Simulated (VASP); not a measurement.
Calculation: RPBE GGA, VASP's PBE PAW potentials (set 64) (plane waves; VASP 6.6.1).

The input files of a VASP run:

File KPOINTS:
```
Automatic mesh
0
Gamma
8 8 2
0 0 0
```

**INCAR**
```
SYSTEM = WS2
PREC = Accurate
ENCUT = 520
EDIFF = 1E-7
NELM = 100
ALGO = Normal
LREAL = .FALSE.
LASPH = .TRUE.
ISMEAR = 0
SIGMA = 0.05
GGA = RP
LMAXMIX = 6
LWAVE = .FALSE.
LCHARG = .FALSE.
ISIF = 4
IBRION = 2
NSW = 30
EDIFFG = -0.01
```

POSCAR:
```
WS2
1
    1.5892120112    -2.7525959246     0.0000000000
    1.5892120112     2.7525959246     0.0000000000
    0.0000000000     0.0000000000    15.1784894311
W S
2 4
Direct
  0.3333330000   0.6666670000   0.2500000000
  0.6666670000   0.3333330000   0.7500000000
  0.3333330000   0.6666670000   0.8525365450
  0.6666670000   0.3333330000   0.3525365450
  0.6666670000   0.3333330000   0.1474634550
  0.3333330000   0.6666670000   0.6474634550
```

POTCAR, in this order: W_sv S (PBE.64 set). Program: vasp_std.

Output

OUTCAR:
```
 ion  position               nearest neighbor table
   1  0.333  0.667  0.250-   4 2.41   5 2.41   4 2.41   5 2.41   4 2.41   5 2.41
   2  0.667  0.333  0.750-   3 2.41   6 2.41   3 2.41   6 2.41   3 2.41   6 2.41
   3  0.333  0.667  0.853-   2 2.41   2 2.41   2 2.41
   4  0.667  0.333  0.353-   1 2.41   1 2.41   1 2.41
   5  0.667  0.333  0.147-   1 2.41   1 2.41   1 2.41
   6  0.333  0.667  0.647-   2 2.41   2 2.41   2 2.41
  LATTYP: Found a hexagonal cell.
 ALAT       =     3.1784240027
 C/A-ratio  =     4.7754765942
 Subroutine PRICEL returns:
 Original cell was already a primitive cell.
 Subroutine GETGRP returns: Found 24 space group operations
The static configuration has the point symmetry D_3d.
 The point group associated with its full space group is D_6h.
The dynamic configuration has the point symmetry D_3d.
 Subroutine INISYM returns: Found 24 space group operations
 Subroutine IBZKPT returns following result:
 Found     20 irreducible k-points:

 Following reciprocal coordinates:
            Coordinates               Weight
  0.000000  0.000000  0.000000      1.000000
  0.125000  0.000000  0.000000      6.000000
  0.250000  0.000000  0.000000      6.000000
  0.375000  0.000000  0.000000      6.000000
  0.500000  0.000000  0.000000      3.000000
  0.125000  0.125000  0.000000      6.000000
  0.250000  0.125000  0.000000     12.000000
  0.375000  0.125000  0.000000     12.000000
  0.250000  0.250000  0.000000      6.000000
  0.375000  0.250000  0.000000      6.000000
  0.000000  0.000000  0.500000      1.000000
  0.125000  0.000000  0.500000      6.000000
  0.250000  0.000000  0.500000      6.000000
  0.375000  0.000000  0.500000      6.000000
  0.500000  0.000000  0.500000      3.000000
  0.125000  0.125000  0.500000      6.000000
  0.250000  0.125000  0.500000     12.000000
  0.375000  0.125000  0.500000     12.000000
  0.250000  0.250000  0.500000      6.000000
  0.375000  0.250000  0.500000      6.000000
   k-points           NKPTS =     20   k-points in BZ     NKDIM =     20   number of bands    NBANDS=     31
   number of dos      NEDOS =    301   number of ions     NIONS =      6
   total plane-waves  NPLWV =  69120
   dimension x,y,z NGX =    24 NGY =   24 NGZ =  120
   dimension x,y,z NGXF=    48 NGYF=   48 NGZF=  240
   ions per type =               2   4
   PREC   = accura    normal or accurate (medium, high low for compatibility)
   ISTART =      0    job   : 0-new  1-cont  2-samecut
   ICHARG =      2    charge: 1-file 2-atom 10-const
   ISPIN  =      1    spin polarized calculation?
   LNONCOLLINEAR =      F non collinear calculations
   LSORBIT =      F    spin-orbit coupling
   INIWAV =      1    electr: 0-lowe 1-rand  2-diag
   ENCUT  =  520.0 eV  38.22 Ry    6.18 a.u.   5.91  5.91 28.22*2*pi/ulx,y,z
   NELM   =    100;   NELMIN=  2; NELMDL= -5     # of ELM steps
   EDIFF  = 0.1E-06   stopping-criterion for ELM
   LREAL  =      F    real-space projection
   NLSPLINE    = F    spline interpolate recip. space projectors
   LMAXMIX     =    6 max onsite mixed and CHGCAR
   VOSKOWN=      0    Vosko Wilk Nusair interpolation
   EDIFFG = -.1E-01   stopping-criterion for IOM
   NSW    =     30    number of steps for IOM
   NBLOCK =      1;   KBLOCK =     30    inner block; outer block
   IBRION =      2    ionic relax: 0-MD 1-quasi-New 2-CG
   NFREE  =      1    steps in history (QN), initial steepest desc. (CG)
   ISIF   =      4    stress and relaxation
   ISYM   =      2    0-nonsym 1-usesym 2-fastsym
   TEIN   =    0.0    initial temperature
   TEBEG  =    0.0;   TEEND  =   0.0 temperature during run
   SMASS  =  -3.00    Nose mass-parameter (am)
   PSTRESS=    0.0 pullay stress
   NELECT =      52.0000    total number of electrons
   EFERMI =   0.00;   METHOD = LEGACY
...
```

OSZICAR:
```
...
DAV:   3    -0.466728196276E+02   -0.33213E+02   -0.32956E+02  1603   0.989E+01
DAV:   4    -0.476120719185E+02   -0.93925E+00   -0.93746E+00  1561   0.174E+01
DAV:   5    -0.476435889207E+02   -0.31517E-01   -0.31509E-01  1607   0.314E+00    0.383E+01
DAV:   6    -0.452721691275E+02    0.23714E+01   -0.14173E+01  1445   0.218E+01    0.175E+01
DAV:   7    -0.450461027226E+02    0.22607E+00   -0.31675E+00  1490   0.842E+00    0.639E+00
DAV:   8    -0.449594489690E+02    0.86654E-01   -0.49992E-01  1698   0.426E+00    0.175E+00
DAV:   9    -0.449606574715E+02   -0.12085E-02   -0.45747E-02  1622   0.113E+00    0.956E-01
DAV:  10    -0.449589214000E+02    0.17361E-02   -0.25121E-02  1667   0.979E-01    0.215E-01
DAV:  11    -0.449585799388E+02    0.34146E-03   -0.34793E-03  1502   0.372E-01    0.129E-01
DAV:  12    -0.449585694643E+02    0.10474E-04   -0.18018E-04  1624   0.826E-02    0.536E-02
DAV:  13    -0.449585487708E+02    0.20694E-04   -0.18463E-04  1492   0.770E-02    0.324E-02
DAV:  14    -0.449585484231E+02    0.34762E-06   -0.17018E-05  1729   0.209E-02    0.125E-02
DAV:  15    -0.449585483851E+02    0.38079E-07   -0.13249E-06  1386   0.774E-03    0.659E-03
DAV:  16    -0.449585487107E+02   -0.32563E-06   -0.12095E-06  1449   0.734E-03    0.175E-03
DAV:  17    -0.449585487291E+02   -0.18397E-07   -0.32462E-08  1026   0.126E-03
   1 F= -.44958549E+02 E0= -.44958549E+02  d E =-.449585E+02
       N       E                     dE             d eps       ncg     rms          rms(c)
DAV:   1    -0.449735170706E+02   -0.14968E-01   -0.27671E+00  1289   0.717E+00    0.159E+00
DAV:   2    -0.449842140595E+02   -0.10697E-01   -0.16223E-01  1553   0.177E+00    0.720E-01
DAV:   3    -0.449829514814E+02    0.12626E-02   -0.94225E-03  1557   0.558E-01    0.500E-01
DAV:   4    -0.449825542477E+02    0.39723E-03   -0.29697E-03  1660   0.299E-01    0.189E-01
DAV:   5    -0.449824916044E+02    0.62643E-04   -0.40403E-04  1623   0.115E-01    0.376E-02
DAV:   6    -0.449824730928E+02    0.18512E-04   -0.81330E-05  1547   0.451E-02    0.341E-02
DAV:   7    -0.449824716172E+02    0.14755E-05   -0.75692E-06  1546   0.137E-02    0.122E-02
DAV:   8    -0.449824705786E+02    0.10386E-05   -0.10918E-06  1353   0.511E-03    0.777E-03
DAV:   9    -0.449824695944E+02    0.98417E-06   -0.11118E-06  1318   0.664E-03    0.413E-03
DAV:  10    -0.449824695816E+02    0.12861E-07   -0.40703E-08  1040   0.139E-03
   2 F= -.44982470E+02 E0= -.44982470E+02  d E =-.239209E-01
       N       E                     dE             d eps       ncg     rms          rms(c)
DAV:   1    -0.449826428466E+02   -0.17325E-03   -0.24416E-02  1310   0.668E-01    0.160E-01
DAV:   2    -0.449827399294E+02   -0.97083E-04   -0.13884E-03  1580   0.165E-01    0.636E-02
DAV:   3    -0.449827303775E+02    0.95519E-05   -0.60132E-05  1525   0.455E-02    0.466E-02
DAV:   4    -0.449827292690E+02    0.11086E-05   -0.26114E-05  1627   0.280E-02    0.129E-02
DAV:   5    -0.449827286567E+02    0.61232E-06   -0.61840E-06  1662   0.141E-02    0.323E-03
DAV:   6    -0.449827283515E+02    0.30513E-06   -0.82287E-07  1346   0.445E-03    0.340E-03
DAV:   7    -0.449827284076E+02   -0.56059E-07   -0.50639E-08   942   0.133E-03
   3 F= -.44982728E+02 E0= -.44982728E+02  d E =-.241797E-01
       N       E                     dE             d eps       ncg     rms          rms(c)
DAV:   1    -0.450382580067E+02   -0.55530E-01   -0.23205E+00  1256   0.964E+00    0.164E+00
DAV:   2    -0.450056698929E+02    0.32588E-01   -0.19281E-01  1344   0.261E+00    0.774E-01
DAV:   3    -0.449994797978E+02    0.61901E-02   -0.11593E-02  1468   0.653E-01    0.396E-01
DAV:   4    -0.449957817095E+02    0.36981E-02   -0.11641E-02  1429   0.534E-01    0.189E-01
DAV:   5    -0.449955626807E+02    0.21903E-03   -0.97588E-04  1619   0.192E-01    0.869E-02
DAV:   6    -0.449953755345E+02    0.18715E-03   -0.19714E-04  1605   0.730E-02    0.311E-02
DAV:   7    -0.449953319849E+02    0.43550E-04   -0.77030E-05  1528   0.381E-02    0.252E-02
DAV:   8    -0.449953277747E+02    0.42102E-05   -0.13569E-05  1498   0.225E-02    0.974E-03
DAV:   9    -0.449953280702E+02   -0.29554E-06   -0.31749E-06  1414   0.956E-03    0.638E-03
DAV:  10    -0.449953283322E+02   -0.26200E-06   -0.29374E-07  1253   0.363E-03    0.278E-03
DAV:  11    -0.449953284659E+02   -0.13368E-06   -0.12832E-07  1118   0.295E-03    0.886E-04
DAV:  12    -0.449953284597E+02    0.61764E-08   -0.12419E-08   970   0.768E-04
   4 F= -.44995328E+02 E0= -.44995328E+02  d E =-.126001E-01
       N       E                     dE             d eps       ncg     rms          rms(c)
DAV:   1    -0.450569911428E+02   -0.61663E-01   -0.30727E+00  1256   0.111E+01    0.187E+00
DAV:   2    -0.450139475276E+02    0.43044E-01   -0.25219E-01  1344   0.298E+00    0.883E-01
DAV:   3    -0.450057426785E+02    0.82048E-02   -0.15381E-02  1475   0.745E-01    0.454E-01
DAV:   4    -0.450009794761E+02    0.47632E-02   -0.14705E-02  1436   0.600E-01    0.209E-01
DAV:   5    -0.450007028880E+02    0.27659E-03   -0.12816E-03  1628   0.219E-01    0.954E-02
DAV:   6    -0.450004890147E+02    0.21387E-03   -0.22775E-04  1598   0.816E-02    0.326E-02
DAV:   7    -0.450004423178E+02    0.46697E-04   -0.97981E-05  1522   0.437E-02    0.263E-02
DAV:   8    -0.450004398507E+02    0.24671E-05   -0.16270E-05  1453   0.267E-02    0.971E-03
DAV:   9    -0.450004403796E+02   -0.52889E-06   -0.43469E-06  1486   0.110E-02    0.701E-03
DAV:  10    -0.450004406884E+02   -0.30877E-06   -0.42056E-07  1289   0.447E-03    0.282E-03
DAV:  11    -0.450004408482E+02   -0.15984E-06   -0.14215E-07  1115   0.315E-03    0.901E-04
DAV:  12    -0.450004408402E+02    0.80190E-08   -0.14294E-08   956   0.862E-04
   5 F= -.45000441E+02 E0= -.45000441E+02  d E =-.177124E-01
       N       E                     dE             d eps       ncg     rms          rms(c)
DAV:   1    -0.450005149741E+02   -0.74126E-04   -0.43311E-03  1248   0.417E-01    0.731E-02
DAV:   2    -0.450004542297E+02    0.60744E-04   -0.36089E-04  1400   0.113E-01    0.340E-02
DAV:   3    -0.450004426033E+02    0.11626E-04   -0.21347E-05  1497   0.280E-02    0.174E-02
DAV:   4    -0.450004346167E+02    0.79866E-05   -0.24531E-05  1464   0.244E-02    0.878E-03
DAV:   5    -0.450004344253E+02    0.19134E-06   -0.15973E-06  1539   0.786E-03    0.442E-03
DAV:   6    -0.450004342069E+02    0.21840E-06   -0.45795E-07  1382   0.352E-03    0.211E-03
DAV:   7    -0.450004341315E+02    0.75404E-07   -0.12116E-07  1034   0.217E-03
   6 F= -.45000434E+02 E0= -.45000434E+02  d E =-.177057E-01
       N       E                     dE             d eps       ncg     rms          rms(c)
DAV:   1    -0.450003993530E+02    0.34854E-04   -0.96086E-03  1275   0.389E-01    0.963E-02
DAV:   2    -0.450004376857E+02   -0.38333E-04   -0.52095E-04  1507   0.999E-02    0.383E-02
DAV:   3    -0.450004347195E+02    0.29662E-05   -0.14435E-05  1495   0.225E-02    0.277E-02
DAV:   4    -0.450004333614E+02    0.13581E-05   -0.82925E-06  1609   0.156E-02    0.760E-03
DAV:   5    -0.450004330388E+02    0.32263E-06   -0.22632E-06  1528   0.841E-03    0.275E-03
DAV:   6    -0.450004330703E+02   -0.31519E-07   -0.26528E-07  1254   0.238E-03
   7 F= -.45000433E+02 E0= -.45000433E+02  d E =0.106123E-05
       N       E                     dE             d eps       ncg     rms          rms(c)
DAV:   1    -0.450004438310E+02   -0.10792E-04   -0.25656E-03  1282   0.201E-01    0.495E-02
DAV:   2    -0.450004558355E+02   -0.12005E-04   -0.13782E-04  1507   0.514E-02    0.198E-02
DAV:   3    -0.450004556459E+02    0.18965E-06   -0.36724E-06  1328   0.113E-02    0.143E-02
DAV:   4    -0.450004562407E+02   -0.59482E-06   -0.21635E-06  1458   0.802E-03    0.406E-03
DAV:   5    -0.450004560573E+02    0.18336E-06   -0.60039E-07  1278   0.454E-03    0.154E-03
DAV:   6    -0.450004560095E+02    0.47830E-07   -0.68641E-08   823   0.147E-03
   8 F= -.45000456E+02 E0= -.45000456E+02  d E =-.218780E-04
```

File OUTCAR:
```
------------------------ aborting loop because EDIFF is reached ----------------------------------------
  FORCE on cell =-STRESS in cart. coord.  units (eV):
  Direction    XX          YY          ZZ          XY          YZ          ZX
  --------------------------------------------------------------------------------------
  Total        0.2529884      0.2529884      0.2897610      0.0000000      0.0000000      0.0000000
  in kB        3.0523084      3.0523083      3.4959701      0.0000000      0.0000000      0.0000000
  external PRESSURE =       3.2001956 kB  Pullay stress =       0.0000000 kB
  volume of cell :      132.80
      direct lattice vectors                 reciprocal lattice vectors
     1.603124714 -2.776693429 -0.000000000     0.311890894 -0.180070293  0.000000000
     1.603124714  2.776693429  0.000000000     0.311890894  0.180070293  0.000000000
    -0.000000000 -0.000000000 14.916179874    -0.000000000 -0.000000000  0.067041294
 POSITION                                       TOTAL-FORCE (eV/Angst)
 -----------------------------------------------------------------------------------
      1.60312      0.92557      3.72904         0.000000      0.000000      0.000000
      1.60312     -0.92557     11.18713        -0.000000      0.000000      0.000000
      1.60312      0.92557     12.75980        -0.000000     -0.000000      0.000865
      1.60312     -0.92557      5.30171         0.000000     -0.000000      0.000865
      1.60312     -0.92557      2.15638        -0.000000     -0.000000     -0.000865
      1.60312      0.92557      9.61447         0.000000      0.000000     -0.000865
 -----------------------------------------------------------------------------------
    total drift:                               -0.000169      0.001237     -0.000035
  FREE ENERGIE OF THE ION-ELECTRON SYSTEM (eV)
  ---------------------------------------------------
  free  energy   TOTEN  =       -45.0004560095 eV

  energy  without entropy=      -45.0004560095  energy(sigma->0) =      -45.00045601

 reached required accuracy - stopping structural energy minimisation
```
(Selected blocks of OUTCAR.)

### CONTCAR
```
WS2
   1.00000000000000
     1.6031247143509690   -2.7766934294491690   -0.0000000000000000
     1.6031247143509690    2.7766934294491690    0.0000000000000000
    -0.0000000000000000   -0.0000000000000000   14.9161798740353522
  W               S
     2     4
Direct
     0.3333330000000032    0.6666669999999968    0.2500000000000000
     0.6666669999999968    0.3333330000000032    0.7500000000000000
     0.3333330000000032    0.6666669999999968    0.8554333780793844
     0.6666669999999968    0.3333330000000032    0.3554333780793843
     0.6666669999999968    0.3333330000000032    0.1445666219206157
     0.3333330000000032    0.6666669999999968    0.6445666219206156
```

File OUTCAR:
```
 val. band max:        4.6596452933   @ k =   0.0000   0.0000   0.0000

 cond. band min:       6.4886344177   @ k =   0.3750   0.2500   0.0000


 Fermi energy:         4.9910915235

 k-point     1 :       0.0000    0.0000    0.0000
  band No.  band energies     occupation
      1     -69.6437      2.00000
      2     -69.6437      2.00000
      3     -33.8475      2.00000
      4     -33.8475      2.00000
      5     -33.7249      2.00000
      6     -33.7249      2.00000
      7     -33.7249      2.00000
      8     -33.7248      2.00000
      9     -10.1872      2.00000
     10     -10.1723      2.00000
     11      -8.6116      2.00000
     12      -8.5798      2.00000
     13      -1.8708      2.00000
     14      -1.7243      2.00000
     15       1.6339      2.00000
     16       1.6339      2.00000
     17       1.6345      2.00000
     18       1.6345      2.00000
     19       2.1565      2.00000
     20       2.6772      2.00000
     21       2.8278      2.00000
     22       2.8279      2.00000
     23       2.8302      2.00000
     24       2.8302      2.00000
     25       4.2902      2.00000
     26       4.6596      2.00000
     27       7.2820      0.00000
     28       7.2820      0.00000
     29       7.2828      0.00000
     30       7.2829      0.00000
     31       7.4207      0.00000

 k-point     2 :       0.1250    0.0000    0.0000
  band No.  band energies     occupation
      1     -69.6416      2.00000
      2     -69.6415      2.00000
      3     -33.8395      2.00000
      4     -33.8395      2.00000
      5     -33.7701      2.00000
      6     -33.7701      2.00000
      7     -33.7354      2.00000
      8     -33.7354      2.00000
      9      -9.9436      2.00000
     10      -9.9287      2.00000
     11      -8.5199      2.00000
     12      -8.4906      2.00000
     13      -1.5805      2.00000
     14      -1.4346      2.00000
     15       1.0270      2.00000
     16       1.0291      2.00000
     17       1.5730      2.00000
...
```

Without a dispersion term in the relaxation, distances and binding between the weakly bound layers, chains or molecules are unreliable, and so is what depends on them. Unless said otherwise, spin-orbit coupling is left out, though it shifts the bands of the heavy elements here.

The compound is WS2 in the 2H layered structure. This cell is one point of a volume scan, at 0.97 of the reference volume. Symmetry was kept, so distortions that lower it aren't found. The band edges are the extremes on the 8×8×2 mesh, which misses the K point (1/3, 1/3, 0). Widely spaced WS2 layers have their conduction band minimum there, so the gap between the printed edges is too large.
